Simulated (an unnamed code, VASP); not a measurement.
# TePtSe in two plane-wave programs, part 3 of 3

Aim: how closely do two programs agree when they are given the same cell, functional and k mesh? The cell is taken from a series of runs on this material, whose earlier steps may have relaxed, scaled, displaced or heated it; both programs get it as it stands.

VASP 6.6.1 and the unnamed code.

So far: The starting structure; the unnamed code: zone-centre phonons, PBEsol, pair 1; VASP: zone-centre phonons, PBEsol, pair 1; Comparison.

## Step 5: VASP: zone-centre phonons, PBEsol, pair 2

Level of this step: PBEsol; plane waves and PAW (Pt, Se, Te) (VASP).

Second derivatives magnify differences that forces hide, and they need a tight electronic threshold.

Input file INCAR:

```
SYSTEM = TePtSe
PREC = Accurate
ENCUT = 500
EDIFF = 1E-08
NELM = 120
ISMEAR = 0
SIGMA = 0.01
LREAL = .FALSE.
ALGO = Normal
GGA = PS
NBANDS = 17
LASPH = .TRUE.
LORBIT = 11
LWAVE = .FALSE.
LCHARG = .FALSE.
ISIF = 2
IBRION = 8
GGA_COMPAT = .FALSE.
EFERMI = MIDGAP
NELMDL = -8
KPAR = 2
```

Input file POSCAR:

```
TePtSe
1.0
    3.7637732646      0.0000000000      0.0000000000
   -1.8818866323      3.3260441441      0.0000000000
    0.0000000000      0.0000000000     30.0000000000
Pt Se Te
1 1 1
Direct
    0.9997818108      0.9995636216      0.3336758587
    0.3311572284      0.6623144568      0.3767539146
    0.6690609608      0.3381219216      0.2862368933
```

Input file KPOINTS:

```
Automatic mesh
0
Gamma
9 9 1
0 0 0
```

The projector-augmented-wave data sets are Pt, Se and Te (PBE family, release 64).

Command:

```bash
> mpirun -np 2 vasp_std
```

Numbers of over 12 decimals in the logs are rounded to 6 here.

The program printed:

```text
[banner, memory and clock lines left out]
running    2 mpi-ranks, on    1 nodes
[...]
[... a notice as in an earlier step ...]

 LDA part: xc-table for (Slater+PW92), standard interpolation
 POSCAR, INCAR and KPOINTS ok, starting setup
[...]
entering main loop
       N       E                     dE             d eps       ncg     rms          rms(c)
DAV:   1     0.169146610129E+03    0.16915E+03   -0.64926E+03   850   0.868E+02
DAV:   2     0.339095479927E+01   -0.16576E+03   -0.15721E+03  1411   0.155E+02
DAV:   3    -0.157287584615E+02   -0.19120E+02   -0.18925E+02  1039   0.657E+01
DAV:   4    -0.160751737754E+02   -0.34642E+00   -0.34573E+00  1160   0.106E+01
[...]
DAV:  30    -0.152860595612E+02   -0.57528E-07    0.47172E-11   885   0.566E-05    0.149E-05
DAV:  31    -0.152860595799E+02   -0.18646E-07    0.37084E-10   885   0.290E-05    0.102E-05
DAV:  32    -0.152860595871E+02   -0.72573E-08    0.43438E-10   845   0.192E-05
   1 F= -.15286060E+02 E0= -.15286060E+02  d E =0.000000E+00
[...]
RMM:   9    -0.404065896693E-01    0.10922E-06   -0.20120E-08  1553   0.162E-04    0.112E-04
RMM:  10    -0.404065660961E-01    0.23573E-07   -0.20296E-08  1557   0.572E-05    0.563E-05
RMM:  11    -0.404065732305E-01   -0.71344E-08   -0.16963E-09  1517   0.528E-05    0.574E-06
 first order change of Fermi-energy   0.42188E+00
 force on displaced ion       3 direction 2 :   0.000  -8.769   0.071
 Linear response progress:
  Degree of freedom:   9/  9
       N       E                     dE             d eps       ncg     rms          rms(c)
RMM:   1    -0.792229991370E-01   -0.79223E-01    0.28700E-02  2018   0.105E+00
RMM:   2    -0.781643279218E-01    0.10587E-02   -0.15072E-03  1402   0.214E-01    0.151E-01
RMM:   3    -0.779694600803E-01    0.19487E-03   -0.14089E-04  1477   0.612E-02    0.101E-01
RMM:   4    -0.778734360759E-01    0.96024E-04   -0.13596E-04  1543   0.530E-02    0.286E-02
[...]
RMM:  17    -0.778851179049E-01   -0.51218E-07   -0.11148E-07  1681   0.554E-05    0.453E-06
RMM:  18    -0.778851391603E-01   -0.21255E-07   -0.41396E-08  1653   0.337E-05    0.622E-06
RMM:  19    -0.778851483772E-01   -0.92169E-08   -0.22790E-08  1544   0.210E-05    0.393E-06
 first order change of Fermi-energy   0.21938E+00
 force on displaced ion       3 direction 3 :  -0.000   0.073 -10.079
 Linear response finished
```

From OUTCAR (step 5):

```text
  Total        1.0608302      0.3017007     -0.0106560      0.0000000      0.0000110      0.0000000
  in kB        4.5256789      1.2871056     -0.0454604      0.0000000      0.0000467      0.0000000
  external PRESSURE =       1.9224414 kB  Pullay stress =       0.0000000 kB

 POSITION                                       TOTAL-FORCE (eV/Angst)
 -----------------------------------------------------------------------------------
      1.88189      3.32459     10.01028         0.000000      0.000736     -0.007738
      0.00000      2.20289     11.30262        -0.000000     -0.000405      0.005653
      1.88189      1.12461      8.58711        -0.000000     -0.000332      0.002085
 -----------------------------------------------------------------------------------
    total drift:                                0.000000      0.000149     -0.000460

[... 2 further parts left out ...]
```

## Step 6: unnamed code: zone-centre phonons, PBEsol, pair 2

The same cell, functional and mesh now go to the unnamed code, which takes its cutoff from its data sets.

The cell is taken from a series of runs on this material, whose earlier steps may have relaxed, scaled, displaced or heated it; both programs get it as it stands.

Input file input.yaml:

```yaml
crystal:
  lattice:
    - [3.7637732646, 0.0, 0.0]
    - [-1.8818866323, 3.3260441441, 0.0]
    - [0.0, 0.0, 30.0]
  atoms:
    - { symbol: Pt, position: [-0.0002181892, -0.0004363784, 0.3336758587] }
    - { symbol: Se, position: [0.3311572284, 0.6623144568, 0.3767539146] }
    - { symbol: Te, position: [0.6690609608, 0.3381219216, 0.2862368933] }
  periodic: [true, true, false]
kpoints:
  mp_grid: { grid: [9, 9, 1] }
hamiltonian:
  xc: pbesol
  pseudopotentials: { kind: paw, paw: { folder: soft_1 }, xc_functional: pbe }
scf:
  occupations: { method: fixed }
output:
  eigenvalues: true
phonons:
  method: dfpt
```

Command:

```bash
> dft run input.yaml --threads 4 --pin off --max-ram 16384MiB --backend cpu --events-out ev --progress --plain --runs-dir out
```

The program printed:

```text
zone centre: on kpoints.mp_grid the ground state, and the responses unless they are solved on pairs of k-points, stand on 25 of the mesh's 81 k-points, reduced under 2 symmetry operations, with k and −k counted as one. Each operation leaves every solved displacement unchanged or reverses it
[...]
Crystal: 3 atoms, lattice volume = 375.554 Å³
[...]
k-point 24: bands = [... 21 lower, -7.7860, -7.1810, -6.8664, -5.7182, -4.2132, -3.2053, -0.0431 (-0.0431°), 0.7552, ... 1 higher]
  ° read free of the cell's end (the report's vacuum.weakly_bound_levels)
[...]
ASR residual: 1.197e-4 → 0.000e0 eV/Å²; symmetrization residual: 4.407e-5 eV/Å²
  ASR residual per site (eV/Å²): 1.10e-4 1.20e-4 6.12e-5
  Γ frequencies (cm⁻¹): 0.00 0.00 0.00 151.44 152.83 174.54 201.41 204.53 211.37
[...]
[key lines of the parts left out:]
SCF converged after 14 iterations
Free energy (F): -24712.132312 eV
Fermi energy:    -5.066113 eV
```

Run time: 2 min. Hardware: 4 threads of Arm Neoverse V1, shared host; peak memory 1.4 GiB.

## Step 7: Side by side

What differs besides the data sets and the points named for the pairs above, as far as they apply: the data sets hold 50 valence electrons in the unnamed code (on its PAW soft_1 files) and 22 in VASP. Total energies have different zeros and are not compared.

Compared:

```
             quantity  unnamed  VASP  difference
optical mode 1 (cm⁻¹)   151.4  151.5     -0.05 %
optical mode 2 (cm⁻¹)   152.8  152.9     -0.08 %
optical mode 3 (cm⁻¹)   174.5  175.1     -0.29 %
optical mode 4 (cm⁻¹)   201.4  201.9     -0.25 %
optical mode 5 (cm⁻¹)   204.5  205.0     -0.22 %
optical mode 6 (cm⁻¹)   211.4  211.8     -0.22 %
```

Modes are paired by rising frequency, not by their patterns, so a pair may set unlike modes beside each other; they are those without the splitting of longitudinal modes. Where the cell holds vacuum, a pressure given here is an average over it and none of the material.

## Step 8: Summary of results

```json
{
 "r.m.s. difference of the optical zone-centre modes, each program's sorted by frequency (zone-centre phonons, PBEsol, pair 1)": "0.41 cm⁻¹",
 "r.m.s. difference of the optical zone-centre modes, each program's sorted by frequency (zone-centre phonons, PBEsol, pair 2)": "0.40 cm⁻¹"
}
```

In words: The r.m.s. difference of the optical zone-centre modes, each program's sorted by frequency is 0.41 cm⁻¹ (zone-centre phonons, PBEsol, pair 1). The data sets hold unlike numbers of valence electrons (50 in the unnamed code and 22 in VASP), so part of the differences may come from the potentials. Such differences can come from data sets, numerical settings and the points named under the comparisons, not from the functional's error against experiment.

[Lines on the potential files, build, host, timing and source positions are cut from VASP's logs without a mark.]

[Logs are printed without paths, hosts, clocks, repeated set-up lines and the standing remarks that a program may print on its own settings, such as how far it seeks lower states.]

[Hosts, paths, dates, database ids (printed as entryN), source tags and the programs' standing remarks are cut or masked in the printed files.]

[VASP runs that did not converge can be left out without a line of their own.]
